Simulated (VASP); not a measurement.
Input for VASP

### KPOINTS
```
Automatic mesh
0
Gamma
5 5 5
0 0 0
```

### INCAR
```
SYSTEM = PtBr2
PREC = Accurate
ENCUT = 400
EDIFF = 1E-6
NELM = 100
ALGO = Normal
LREAL = .FALSE.
LASPH = .TRUE.
ISMEAR = 0
SIGMA = 0.05
GGA = PE
LMAXMIX = 6
LWAVE = .FALSE.
LCHARG = .FALSE.
ISIF = 2
```

POSCAR:
```
PtBr2
1
    0.0000000000     2.9779051646     2.9779030922
    2.9778885791     0.0000000000     2.9778603044
    2.9779192807     2.9779106622     0.0000000000
Pt Br
1 2
Direct
  0.0000000000   0.0000000000   0.0000000000
  0.2500000000   0.2500000000   0.2500000000
  0.7500000000   0.7500000000   0.7500000000
```

POTCAR, in this order: Pt Br (PBE.64 set). Program: vasp_std.

Task: One choice in this input is risky. Which, and does it do harm here?

Result: The risk: the lattice vectors carry noise near SYMPREC. Here it does no harm: the run (PBE GGA, plane waves, VASP's PBE PAW potentials (set 64)) converges to the same energy and pressure as with the safe setting.
File OSZICAR:
```
       N       E                     dE             d eps       ncg     rms          rms(c)
DAV:   1     0.128080436955E+03    0.12808E+03   -0.10333E+04   328   0.109E+03
DAV:   2    -0.764616340673E+00   -0.12885E+03   -0.12716E+03   400   0.236E+02
DAV:   3    -0.601897322674E+01   -0.52544E+01   -0.52257E+01   392   0.507E+01
DAV:   4    -0.606165311844E+01   -0.42680E-01   -0.42625E-01   432   0.451E+00
DAV:   5    -0.606205663173E+01   -0.40351E-03   -0.40347E-03   416   0.424E-01    0.292E+01
DAV:   6    -0.588303021105E+01    0.17903E+00   -0.10671E+00   360   0.102E+01    0.175E+01
DAV:   7    -0.589619162038E+01   -0.13161E-01   -0.51217E-01   352   0.752E+00    0.591E+00
DAV:   8    -0.584108829326E+01    0.55103E-01   -0.13763E-01   360   0.404E+00    0.326E-01
DAV:   9    -0.584174999296E+01   -0.66170E-03   -0.66106E-03   424   0.563E-01    0.319E-01
DAV:  10    -0.584169447900E+01    0.55514E-04   -0.13696E-04   384   0.972E-02    0.162E-01
DAV:  11    -0.584170563397E+01   -0.11155E-04   -0.17716E-05   408   0.317E-02    0.833E-02
DAV:  12    -0.584170700611E+01   -0.13721E-05   -0.39810E-05   368   0.591E-02    0.745E-03
DAV:  13    -0.584170723089E+01   -0.22478E-06   -0.29916E-06   416   0.154E-02
   1 F= -.58417072E+01 E0= -.58345251E+01  d E =-.143643E-01
```

The structure was generated: PtBr2 was put into the fluorite type (Fm-3m), which need not be its known phase. The cell was not relaxed at this level.
